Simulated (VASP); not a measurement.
These are PBE GGA, VASP's PBE PAW potentials (set 64) (plane waves; VASP) values and carry that method's errors.

VASP input:

### INCAR
```
ALGO = Normal
DIPOL = 0.5 0.5 0.5
EDIFF = 1E-5
EDIFFG = -0.03
ENCUT = 400
GGA = PE
IBRION = 2
IDIPOL = 3
ISIF = 2
ISMEAR = 1
LASPH = .True.
LCHARG = .False.
LDIPOL = .True.
LMAXMIX = 6
LREAL = .False.
LWAVE = .True.
NELM = 100
NELMIN = 4
NSW = 50
PREC = Normal
SIGMA = 0.1
SYSTEM = Au16F
```

File POSCAR:
```
Au16F
1
    5.8764807549     0.0000000000     0.0000000000
    0.0000000000     5.8764807549     0.0000000000
    0.0000000000     0.0000000000    20.4913305392
Au F
16 1
Direct
  0.2500000000   0.2500000000   0.3479130000
  0.7500000000   0.2500000000   0.3479130000
  0.2500000000   0.7500000000   0.3479130000
  0.7500000000   0.7500000000   0.3479130000
  0.0000000000   0.0000000000   0.4493040000
  0.5000000000   0.0000000000   0.4493040000
  0.0000000000   0.5000000000   0.4493040000
  0.5000000000   0.5000000000   0.4493040000
  0.2500000000   0.2500000000   0.5506960000
  0.7500000000   0.2500000000   0.5506960000
  0.2500000000   0.7500000000   0.5506960000
  0.7500000000   0.7500000000   0.5506960000
  0.0000000000   0.0000000000   0.6520870000
  0.5000000000   0.0000000000   0.6520870000
  0.0000000000   0.5000000000   0.6520870000
  0.5000000000   0.5000000000   0.6520870000
  0.2500000000   0.0000000000   0.7240310000
```

**KPOINTS**
```
Automatic mesh
0
Gamma
5 5 1
0 0 0
```

POTCAR, in this order: Au F (PBE.64 set). Program: vasp_std.

Output

**OSZICAR**
```
...
DAV:  11    -0.513924222338E+02   -0.14643E-03   -0.51158E-05  1969   0.214E-02    0.159E-02
DAV:  12    -0.513925121452E+02   -0.89911E-04   -0.16484E-05  1512   0.136E-02    0.106E-02
DAV:  13    -0.513925865683E+02   -0.74423E-04   -0.22122E-05  1609   0.155E-02    0.525E-03
DAV:  14    -0.513926289421E+02   -0.42374E-04   -0.10515E-05  1336   0.974E-03    0.423E-03
DAV:  15    -0.513926363051E+02   -0.73631E-05   -0.20727E-06  1275   0.462E-03
   2 F= -.51392636E+02 E0= -.51387963E+02  d E =-.267984E+00
       N       E                     dE             d eps       ncg     rms          rms(c)
DAV:   1    -0.513908457144E+02    0.17832E-02   -0.33593E+00  1972   0.521E+00    0.334E-01
DAV:   2    -0.513978003961E+02   -0.69547E-02   -0.79796E-02  2070   0.958E-01    0.279E-01
DAV:   3    -0.513975430246E+02    0.25737E-03   -0.99141E-03  2101   0.570E-01    0.135E-01
DAV:   4    -0.513973616149E+02    0.18141E-03   -0.47805E-03  2064   0.446E-01    0.126E-01
DAV:   5    -0.513970949808E+02    0.26663E-03   -0.16948E-03  2072   0.254E-01    0.425E-02
DAV:   6    -0.513970907083E+02    0.42725E-05   -0.19425E-04  2220   0.565E-02    0.244E-02
DAV:   7    -0.513970905756E+02    0.13269E-06   -0.42938E-05  1942   0.268E-02
   3 F= -.51397091E+02 E0= -.51392373E+02  d E =-.272439E+00
       N       E                     dE             d eps       ncg     rms          rms(c)
DAV:   1    -0.513969135059E+02    0.17720E-03   -0.67011E-02  1972   0.739E-01    0.449E-02
DAV:   2    -0.513970610777E+02   -0.14757E-03   -0.15999E-03  2104   0.140E-01    0.407E-02
DAV:   3    -0.513970591569E+02    0.19208E-05   -0.21249E-04  2093   0.861E-02    0.193E-02
DAV:   4    -0.513970564464E+02    0.27105E-05   -0.76361E-05  1616   0.564E-02
   4 F= -.51397056E+02 E0= -.51392340E+02  d E =-.272404E+00
       N       E                     dE             d eps       ncg     rms          rms(c)
DAV:   1    -0.514016470677E+02   -0.45879E-02   -0.26397E+00  1962   0.411E+00    0.150E-01
DAV:   2    -0.514044334053E+02   -0.27863E-02   -0.28917E-02  2097   0.603E-01    0.111E-01
DAV:   3    -0.514043237350E+02    0.10967E-03   -0.92405E-04  2175   0.100E-01    0.767E-02
DAV:   4    -0.514042580157E+02    0.65719E-04   -0.38074E-04  2111   0.758E-02    0.350E-02
DAV:   5    -0.514042616492E+02   -0.36335E-05   -0.25828E-04  2146   0.102E-01    0.254E-02
DAV:   6    -0.514042543584E+02    0.72907E-05   -0.11332E-04  1320   0.698E-02    0.116E-02
DAV:   7    -0.514042513948E+02    0.29636E-05   -0.10001E-05  1221   0.170E-02
   5 F= -.51404251E+02 E0= -.51399474E+02  d E =-.719495E-02
       N       E                     dE             d eps       ncg     rms          rms(c)
DAV:   1    -0.513931211763E+02    0.11133E-01   -0.19240E+01  1962   0.111E+01    0.414E-01
DAV:   2    -0.514134373457E+02   -0.20316E-01   -0.21155E-01  2087   0.163E+00    0.296E-01
DAV:   3    -0.514126157359E+02    0.82161E-03   -0.72119E-03  2203   0.301E-01    0.211E-01
DAV:   4    -0.514124542273E+02    0.16151E-03   -0.46159E-03  2091   0.392E-01    0.146E-01
DAV:   5    -0.514121062062E+02    0.34802E-03   -0.49954E-03  2091   0.442E-01    0.717E-02
DAV:   6    -0.514120688904E+02    0.37316E-04   -0.89368E-04  2120   0.165E-01    0.363E-02
DAV:   7    -0.514120418138E+02    0.27077E-04   -0.92698E-05  2228   0.283E-02    0.212E-02
DAV:   8    -0.514120312854E+02    0.10528E-04   -0.24394E-05  1347   0.252E-02    0.125E-02
DAV:   9    -0.514120284783E+02    0.28072E-05   -0.35559E-05  1774   0.158E-02
   6 F= -.51412028E+02 E0= -.51407113E+02  d E =-.149720E-01
       N       E                     dE             d eps       ncg     rms          rms(c)
DAV:   1    -0.514129644592E+02   -0.93317E-03   -0.52157E+00  1962   0.579E+00    0.195E-01
DAV:   2    -0.514182715900E+02   -0.53071E-02   -0.55707E-02  2135   0.877E-01    0.163E-01
DAV:   3    -0.514180691124E+02    0.20248E-03   -0.33269E-03  2113   0.290E-01    0.108E-01
DAV:   4    -0.514179460494E+02    0.12306E-03   -0.13956E-03  2067   0.235E-01    0.970E-02
DAV:   5    -0.514177739523E+02    0.17210E-03   -0.13257E-03  2051   0.171E-01    0.342E-02
DAV:   6    -0.514177784083E+02   -0.44560E-05   -0.14636E-04  2181   0.520E-02    0.250E-02
DAV:   7    -0.514177731605E+02    0.52478E-05   -0.31558E-05  1723   0.242E-02
   7 F= -.51417773E+02 E0= -.51412785E+02  d E =-.574468E-02
       N       E                     dE             d eps       ncg     rms          rms(c)
DAV:   1    -0.514159165211E+02    0.18619E-02   -0.47370E+00  1962   0.552E+00    0.192E-01
DAV:   2    -0.514207420403E+02   -0.48255E-02   -0.50912E-02  2127   0.838E-01    0.156E-01
DAV:   3    -0.514205744750E+02    0.16757E-03   -0.31379E-03  2097   0.282E-01    0.102E-01
DAV:   4    -0.514204681101E+02    0.10636E-03   -0.13678E-03  2067   0.234E-01    0.928E-02
DAV:   5    -0.514203178433E+02    0.15027E-03   -0.11676E-03  2059   0.165E-01    0.330E-02
DAV:   6    -0.514203220102E+02   -0.41670E-05   -0.14371E-04  2165   0.507E-02    0.245E-02
DAV:   7    -0.514203179274E+02    0.40828E-05   -0.30521E-05  1709   0.241E-02
   8 F= -.51420318E+02 E0= -.51415292E+02  d E =-.828945E-02
       N       E                     dE             d eps       ncg     rms          rms(c)
DAV:   1    -0.514199658767E+02    0.35613E-03   -0.59818E-01  1962   0.196E+00    0.711E-02
DAV:   2    -0.514205766059E+02   -0.61073E-03   -0.64807E-03  2117   0.298E-01    0.546E-02
DAV:   3    -0.514205587335E+02    0.17872E-04   -0.39392E-04  2108   0.973E-02    0.355E-02
DAV:   4    -0.514205500206E+02    0.87129E-05   -0.19287E-04  2011   0.889E-02    0.337E-02
DAV:   5    -0.514205315700E+02    0.18451E-04   -0.14132E-04  2079   0.613E-02    0.119E-02
DAV:   6    -0.514205330702E+02   -0.15002E-05   -0.19381E-05  1343   0.184E-02
   9 F= -.51420533E+02 E0= -.51415501E+02  d E =-.850459E-02
       N       E                     dE             d eps       ncg     rms          rms(c)
DAV:   1    -0.514166728737E+02    0.38587E-02   -0.31132E+00  1962   0.504E+00    0.235E-01
DAV:   2    -0.514221378459E+02   -0.54650E-02   -0.57555E-02  2035   0.779E-01    0.154E-01
DAV:   3    -0.514220953646E+02    0.42481E-04   -0.21095E-03  2185   0.224E-01    0.979E-02
DAV:   4    -0.514220754318E+02    0.19933E-04   -0.15433E-03  2117   0.249E-01    0.829E-02
DAV:   5    -0.514219638492E+02    0.11158E-03   -0.10947E-03  2136   0.213E-01    0.360E-02
DAV:   6    -0.514219555628E+02    0.82864E-05   -0.20136E-04  2210   0.671E-02    0.175E-02
DAV:   7    -0.514219558161E+02   -0.25336E-06   -0.32110E-05  1830   0.242E-02
  10 F= -.51421956E+02 E0= -.51416905E+02  d E =-.142275E-02
       N       E                     dE             d eps       ncg     rms          rms(c)
DAV:   1    -0.514218806892E+02    0.74874E-04   -0.69318E-02  1967   0.752E-01    0.333E-02
DAV:   2    -0.514220065300E+02   -0.12584E-03   -0.12675E-03  2056   0.117E-01    0.242E-02
DAV:   3    -0.514220064933E+02    0.36651E-07   -0.59216E-05  1729   0.421E-02    0.163E-02
DAV:   4    -0.514220049845E+02    0.15088E-05   -0.33392E-05  1256   0.364E-02
  11 F= -.51422005E+02 E0= -.51416960E+02  d E =-.147191E-02
       N       E                     dE             d eps       ncg     rms          rms(c)
DAV:   1    -0.514213663186E+02    0.64017E-03   -0.10232E+00  1962   0.279E+00    0.111E-01
DAV:   2    -0.514229117949E+02   -0.15455E-02   -0.16019E-02  2029   0.432E-01    0.803E-02
DAV:   3    -0.514228909324E+02    0.20862E-04   -0.88528E-04  2140   0.163E-01    0.546E-02
DAV:   4    -0.514228633536E+02    0.27579E-04   -0.43429E-04  2075   0.135E-01    0.457E-02
DAV:   5    -0.514228419769E+02    0.21377E-04   -0.21564E-04  2187   0.708E-02    0.112E-02
DAV:   6    -0.514228443901E+02   -0.24132E-05   -0.20752E-05  1572   0.160E-02
  12 F= -.51422844E+02 E0= -.51417757E+02  d E =-.839406E-03
```

File OUTCAR:
```
------------------------ aborting loop because EDIFF is reached ----------------------------------------
  FORCE on cell =-STRESS in cart. coord.  units (eV):
  Direction    XX          YY          ZZ          XY          YZ          ZX
  --------------------------------------------------------------------------------------
  Total       -7.6397146     -9.2778850     -1.3335534      0.0000000      0.0000000      0.0000000
  in kB      -17.2974833    -21.0065518     -3.0193690      0.0000000      0.0000000      0.0000000
  external PRESSURE =     -13.7744680 kB  Pullay stress =       0.0000000 kB
  volume of cell :      707.63
      direct lattice vectors                 reciprocal lattice vectors
     5.876480755  0.000000000  0.000000000     0.170169876  0.000000000  0.000000000
     0.000000000  5.876480755  0.000000000     0.000000000  0.170169876  0.000000000
     0.000000000  0.000000000 20.491330539     0.000000000  0.000000000  0.048801126
 POSITION                                       TOTAL-FORCE (eV/Angst)
 -----------------------------------------------------------------------------------
      1.46912      1.47960      7.14550         0.000000      0.000221     -0.001006
      4.40736      1.46547      7.13192         0.000000      0.016541      0.003550
      1.46912      4.39688      7.14550         0.000000     -0.000221     -0.001006
      4.40736      4.41101      7.13192         0.000000     -0.016541      0.003550
      0.01110      5.87648      9.18976        -0.003064      0.000000     -0.015239
      2.92714      5.87648      9.18976         0.003064      0.000000     -0.015239
      5.85940      2.93824      9.20716        -0.005494      0.000000      0.013940
      2.95532      2.93824      9.20716         0.005494      0.000000      0.013940
      1.46912      1.45502     11.29101         0.000000     -0.005376     -0.005505
      4.40736      1.44459     11.28399         0.000000      0.000970     -0.001841
      1.46912      4.42146     11.29101        -0.000000      0.005376     -0.005505
      4.40736      4.43189     11.28399         0.000000     -0.000970     -0.001841
      5.77097      5.87648     13.37695         0.025060      0.000000      0.006882
      3.04376      5.87648     13.37695        -0.025060      0.000000      0.006882
      5.87200      2.93824     13.28889         0.001586      0.000000     -0.009053
      2.94272      2.93824     13.28889        -0.001586      0.000000     -0.009053
      1.46912      5.87648     14.93667         0.000000      0.000000      0.016544
 -----------------------------------------------------------------------------------
    total drift:                                0.000000      0.000000     -0.004420
  FREE ENERGIE OF THE ION-ELECTRON SYSTEM (eV)
  ---------------------------------------------------
  free  energy   TOTEN  =       -51.4228443901 eV

  energy  without entropy=      -51.4075832011  energy(sigma->0) =      -51.41775733

 reached required accuracy - stopping structural energy minimisation
```
(Selected blocks of OUTCAR.)

**CONTCAR**
```
Au16F
   1.00000000000000
     5.8764807549000002    0.0000000000000000    0.0000000000000000
     0.0000000000000000    5.8764807549000002    0.0000000000000000
     0.0000000000000000    0.0000000000000000   20.4913305391999998
  Au              F
    16     1
Direct
     0.2500000000000000    0.2517837035911293    0.3487084921484274
     0.7500000000000000    0.2493795628913555    0.3480459202578553
     0.2500000000000000    0.7482162964088710    0.3487084921484274
     0.7500000000000000    0.7506204371086443    0.3480459202578553
     0.0018896578375950    1.0000000000000000    0.4484704878854344
     0.4981103421624050    1.0000000000000000    0.4484704878854344
     0.9970933280099032    0.5000000000000000    0.4493196367212861
     0.5029066719900968    0.5000000000000000    0.4493196367212861
     0.2500000000000000    0.2476004010352527    0.5510137988758942
     0.7500000000000000    0.2458257482363023    0.5506712335701691
     0.2500000000000000    0.7523995989647473    0.5510137988758942
     0.7500000000000000    0.7541742517636977    0.5506712335701691
     0.9820444930965353    1.0000000000000000    0.6528101633118319
     0.5179555069034647    1.0000000000000000    0.6528101633118319
     0.9992374053028218    0.5000000000000000    0.6485126723640161
     0.5007625946971782    0.5000000000000000    0.6485126723640161
     0.2500000000000000    1.0000000000000000    0.7289261897301674
```

At this cut-off the stress carries a Pulay error, which pulls relaxed volumes low.

The cell is a thin slab with vacuum, built from Au (fcc): (100) face, F adsorbed.
